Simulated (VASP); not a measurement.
Method: PBE GGA, VASP's PBE PAW potentials (set 64) (plane waves; VASP 6.6.1).

The input files of a VASP run:

### POSCAR
```
ZrS2
1.0
  1.8424995610  -3.1913028754   0.0000000000
  1.8424995610   3.1913028754   0.0000000000
  0.0000000000   0.0000000000   6.3490101123
Zr S
1 2
direct
  0.0000000000   0.0000000000   0.0000000000
  0.3333330000   0.6666670000   0.2282805097
  0.6666670000   0.3333330000   0.7717194903
```

### KPOINTS
```
Automatic
0
Gamma
7 7 4
```

### INCAR
```
SYSTEM = ZrS2
PREC = Accurate; ENCUT = 500; LREAL = .FALSE.
LASPH = .TRUE.
EDIFF = 1E-6; NELM = 100; ALGO = Normal
LMAXMIX = 4
ISMEAR = 0; SIGMA = 0.05
GGA = PE
IBRION = 2; NSW = 40; ISIF = 3
EDIFFG = -0.02; PSTRESS = 50
LWAVE = .FALSE.; LCHARG = .FALSE.
```

POTCAR, in this order: Zr_sv S (PBE.64 set). Program: vasp_std.

What VASP printed:

File OSZICAR:
```
...
DAV:   5    -0.211490377866E+02   -0.24512E-02   -0.44982E-02  1376   0.130E+00    0.126E+00
DAV:   6    -0.211548453744E+02   -0.58076E-02   -0.23440E-02  1488   0.882E-01    0.279E-01
DAV:   7    -0.211554621478E+02   -0.61677E-03   -0.12865E-03  1344   0.283E-01    0.650E-02
DAV:   8    -0.211554618843E+02    0.26350E-06   -0.12951E-04  1200   0.665E-02    0.264E-02
DAV:   9    -0.211554654301E+02   -0.35459E-05   -0.92128E-06  1160   0.331E-02    0.126E-02
DAV:  10    -0.211554634798E+02    0.19503E-05   -0.20344E-06   712   0.153E-02    0.334E-03
DAV:  11    -0.211554640485E+02   -0.56870E-06   -0.23173E-07   456   0.442E-03
   6 F= -.19266582E+02 E0= -.19266582E+02  d E =-.992016E-01
       N       E                     dE             d eps       ncg     rms          rms(c)
DAV:   1    -0.216360830954E+02   -0.48062E+00   -0.35496E+01   896   0.448E+01    0.650E+00
DAV:   2    -0.213862909172E+02    0.24979E+00   -0.25005E+00  1000   0.132E+01    0.353E+00
DAV:   3    -0.213118103948E+02    0.74481E-01   -0.11895E-01  1384   0.262E+00    0.195E+00
DAV:   4    -0.212853662803E+02    0.26444E-01   -0.13820E-01  1344   0.232E+00    0.833E-01
DAV:   5    -0.212889002812E+02   -0.35340E-02   -0.65552E-03  1192   0.523E-01    0.443E-01
DAV:   6    -0.212903891559E+02   -0.14889E-02   -0.69638E-03  1480   0.415E-01    0.420E-02
DAV:   7    -0.212904103169E+02   -0.21161E-04   -0.24862E-04  1208   0.112E-01    0.324E-02
DAV:   8    -0.212904140474E+02   -0.37305E-05   -0.52991E-05  1336   0.505E-02    0.172E-02
DAV:   9    -0.212904132819E+02    0.76552E-06   -0.28511E-06   984   0.124E-02
   7 F= -.19294288E+02 E0= -.19294288E+02  d E =-.126908E+00
       N       E                     dE             d eps       ncg     rms          rms(c)
DAV:   1    -0.213973658634E+02   -0.10695E+00   -0.69477E+00   896   0.193E+01    0.209E+00
DAV:   2    -0.213251653534E+02    0.72201E-01   -0.47194E-01  1008   0.471E+00    0.107E+00
DAV:   3    -0.213156972983E+02    0.94681E-02   -0.26794E-02  1280   0.112E+00    0.512E-01
DAV:   4    -0.213127570756E+02    0.29402E-02   -0.83792E-03  1184   0.627E-01    0.180E-01
DAV:   5    -0.213126359225E+02    0.12115E-03   -0.13554E-03  1360   0.232E-01    0.851E-02
DAV:   6    -0.213126519971E+02   -0.16075E-04   -0.17867E-04  1104   0.869E-02    0.384E-02
DAV:   7    -0.213126600242E+02   -0.80270E-05   -0.19677E-05  1112   0.347E-02    0.100E-02
DAV:   8    -0.213126607853E+02   -0.76111E-06   -0.76929E-06  1128   0.187E-02
   8 F= -.19325413E+02 E0= -.19325413E+02  d E =-.311252E-01
       N       E                     dE             d eps       ncg     rms          rms(c)
DAV:   1    -0.213814671931E+02   -0.68807E-01   -0.57590E+00   896   0.177E+01    0.189E+00
DAV:   2    -0.213242135059E+02    0.57254E-01   -0.37864E-01  1000   0.426E+00    0.971E-01
DAV:   3    -0.213162567496E+02    0.79568E-02   -0.21954E-02  1264   0.101E+00    0.465E-01
DAV:   4    -0.213138427408E+02    0.24140E-02   -0.72355E-03  1200   0.577E-01    0.160E-01
DAV:   5    -0.213137589804E+02    0.83760E-04   -0.11522E-03  1352   0.209E-01    0.797E-02
DAV:   6    -0.213137739786E+02   -0.14998E-04   -0.14785E-04  1096   0.801E-02    0.352E-02
DAV:   7    -0.213137802630E+02   -0.62843E-05   -0.16885E-05  1144   0.327E-02    0.931E-03
DAV:   8    -0.213137807682E+02   -0.50529E-06   -0.62558E-06  1104   0.166E-02
   9 F= -.19335648E+02 E0= -.19335648E+02  d E =-.413597E-01
       N       E                     dE             d eps       ncg     rms          rms(c)
DAV:   1    -0.214090860516E+02   -0.95306E-01   -0.62805E+00   896   0.224E+01    0.350E+00
DAV:   2    -0.212831309651E+02    0.12596E+00   -0.46221E-01   952   0.607E+00    0.142E+00
DAV:   3    -0.212556303843E+02    0.27501E-01   -0.10111E-01  1328   0.225E+00    0.474E-01
DAV:   4    -0.212562846982E+02   -0.65431E-03   -0.91758E-03  1352   0.609E-01    0.392E-01
DAV:   5    -0.212575787234E+02   -0.12940E-02   -0.58556E-03  1448   0.445E-01    0.125E-01
DAV:   6    -0.212575952215E+02   -0.16498E-04   -0.79626E-04  1088   0.204E-01    0.397E-02
DAV:   7    -0.212576063190E+02   -0.11098E-04   -0.38999E-05  1136   0.540E-02    0.237E-02
DAV:   8    -0.212576124244E+02   -0.61054E-05   -0.61470E-06  1272   0.212E-02    0.562E-03
DAV:   9    -0.212576126832E+02   -0.25876E-06   -0.60770E-07   552   0.565E-03
  10 F= -.19336482E+02 E0= -.19336482E+02  d E =-.834530E-03
       N       E                     dE             d eps       ncg     rms          rms(c)
DAV:   1    -0.213259855156E+02   -0.68373E-01   -0.14701E+00   896   0.108E+01    0.165E+00
DAV:   2    -0.212966879270E+02    0.29298E-01   -0.12267E-01  1000   0.307E+00    0.693E-01
DAV:   3    -0.212900221084E+02    0.66658E-02   -0.19464E-02  1264   0.100E+00    0.200E-01
DAV:   4    -0.212899768123E+02    0.45296E-04   -0.30496E-03  1424   0.338E-01    0.183E-01
DAV:   5    -0.212902164076E+02   -0.23960E-03   -0.44638E-04  1512   0.129E-01    0.545E-02
DAV:   6    -0.212902498663E+02   -0.33459E-04   -0.19095E-04  1464   0.800E-02    0.142E-02
DAV:   7    -0.212902501430E+02   -0.27668E-06   -0.70268E-06  1056   0.182E-02
  11 F= -.19341694E+02 E0= -.19341694E+02  d E =-.604664E-02
       N       E                     dE             d eps       ncg     rms          rms(c)
DAV:   1    -0.212896744789E+02    0.57539E-03   -0.66395E-04   896   0.228E-01    0.352E-02
DAV:   2    -0.212896605511E+02    0.13928E-04   -0.53438E-05   992   0.645E-02    0.147E-02
DAV:   3    -0.212896572264E+02    0.33247E-05   -0.94973E-06  1264   0.220E-02    0.452E-03
DAV:   4    -0.212896575266E+02   -0.30015E-06   -0.76687E-07   512   0.675E-03
  12 F= -.19341692E+02 E0= -.19341692E+02  d E =-.604457E-02
       N       E                     dE             d eps       ncg     rms          rms(c)
DAV:   1    -0.212924706535E+02   -0.28134E-02   -0.12639E-02   912   0.966E-01    0.132E-01
DAV:   2    -0.212923189904E+02    0.15166E-03   -0.85406E-04  1088   0.242E-01    0.492E-02
DAV:   3    -0.212922677251E+02    0.51265E-04   -0.15977E-04  1248   0.103E-01    0.258E-02
DAV:   4    -0.212922663722E+02    0.13529E-05   -0.21136E-05  1296   0.294E-02    0.174E-02
DAV:   5    -0.212922660875E+02    0.28472E-06   -0.29738E-06  1080   0.956E-03
  13 F= -.19341835E+02 E0= -.19341835E+02  d E =-.142486E-03
       N       E                     dE             d eps       ncg     rms          rms(c)
DAV:   1    -0.212992481369E+02   -0.69818E-02   -0.69368E-02   912   0.227E+00    0.308E-01
DAV:   2    -0.212984015007E+02    0.84664E-03   -0.46383E-03  1072   0.563E-01    0.114E-01
DAV:   3    -0.212981192492E+02    0.28225E-03   -0.87418E-04  1232   0.242E-01    0.603E-02
DAV:   4    -0.212981164339E+02    0.28152E-05   -0.12694E-04  1304   0.707E-02    0.413E-02
DAV:   5    -0.212981205150E+02   -0.40811E-05   -0.16585E-05  1520   0.220E-02    0.230E-02
DAV:   6    -0.212981207587E+02   -0.24368E-06   -0.14294E-05  1464   0.226E-02    0.321E-03
DAV:   7    -0.212981203521E+02    0.40664E-06   -0.49007E-07   504   0.600E-03
  14 F= -.19341858E+02 E0= -.19341858E+02  d E =-.166153E-03
       N       E                     dE             d eps       ncg     rms          rms(c)
DAV:   1    -0.212960464004E+02    0.20744E-02   -0.10780E-02   912   0.893E-01    0.122E-01
DAV:   2    -0.212959099317E+02    0.13647E-03   -0.72342E-04  1072   0.222E-01    0.452E-02
DAV:   3    -0.212958653542E+02    0.44578E-04   -0.13578E-04  1248   0.949E-02    0.238E-02
DAV:   4    -0.212958661761E+02   -0.82194E-06   -0.18193E-05  1296   0.272E-02    0.162E-02
DAV:   5    -0.212958686980E+02   -0.25219E-05   -0.23710E-06   944   0.877E-03    0.881E-03
DAV:   6    -0.212958710548E+02   -0.23568E-05   -0.29910E-06   976   0.974E-03    0.148E-03
DAV:   7    -0.212958713068E+02   -0.25197E-06   -0.25237E-07   472   0.367E-03
  15 F= -.19341900E+02 E0= -.19341900E+02  d E =-.207311E-03
```

### OUTCAR
```
------------------------ aborting loop because EDIFF is reached ----------------------------------------
  FORCE on cell =-STRESS in cart. coord.  units (eV):
  Direction    XX          YY          ZZ          XY          YZ          ZX
  --------------------------------------------------------------------------------------
  Total        1.9072494      1.9072495      1.9626588      0.0000000      0.0000000      0.0000000
  in kB       48.8044276     48.8044291     50.2222912      0.0000000      0.0000000      0.0000000
  external PRESSURE =      -0.7229507 kB  Pullay stress =      50.0000000 kB
  volume of cell :       62.61
      direct lattice vectors                 reciprocal lattice vectors
     1.802193875 -3.121491403 -0.000000000     0.277439629 -0.160179842 -0.000000000
     1.802193875  3.121491403  0.000000000     0.277439629  0.160179842 -0.000000000
     0.000000000  0.000000000  5.565000499    -0.000000000 -0.000000000  0.179694503
 POSITION                                       TOTAL-FORCE (eV/Angst)
 -----------------------------------------------------------------------------------
      0.00000     -0.00000      0.00000        -0.000000      0.000000      0.000000
      1.80219      1.04050      1.46636        -0.000000      0.000000     -0.019468
      1.80219     -1.04050      4.09864         0.000000     -0.000000      0.019468
 -----------------------------------------------------------------------------------
    total drift:                                0.000000     -0.000000      0.000000
  FREE ENERGIE OF THE ION-ELECTRON SYSTEM (eV)
  ---------------------------------------------------
  free  energy   TOTEN  =       -21.2958713068 eV

  energy  without entropy=      -21.2958713068  energy(sigma->0) =      -21.29587131
  enthalpy is  TOTEN    =       -19.3418995701 eV   P V=        1.9539717367

 reached required accuracy - stopping structural energy minimisation
```
(Selected blocks of OUTCAR.)

CONTCAR:
```
ZrS2
   1.00000000000000
     1.8021938745299269   -3.1214914025172891   -0.0000000000000000
     1.8021938745299269    3.1214914025172891    0.0000000000000000
     0.0000000000000000    0.0000000000000000    5.5650004992764197
  Zr              S
     1     2
Direct
     0.0000000000000000    0.0000000000000000    0.0000000000000000
     0.3333330000000032    0.6666669999999968    0.2634970580846073
     0.6666669999999968    0.3333330000000032    0.7365029419153927
```

Energy and stress use the plane-wave basis of the starting cell. Without a dispersion term in the relaxation, distances and binding between the weakly bound layers, chains or molecules are unreliable, and so is what depends on them.

The compound is ZrS2 in the 1T layered structure. This run relaxes it under an external pressure of 5 GPa. Symmetry was kept, so distortions that lower it aren't found.
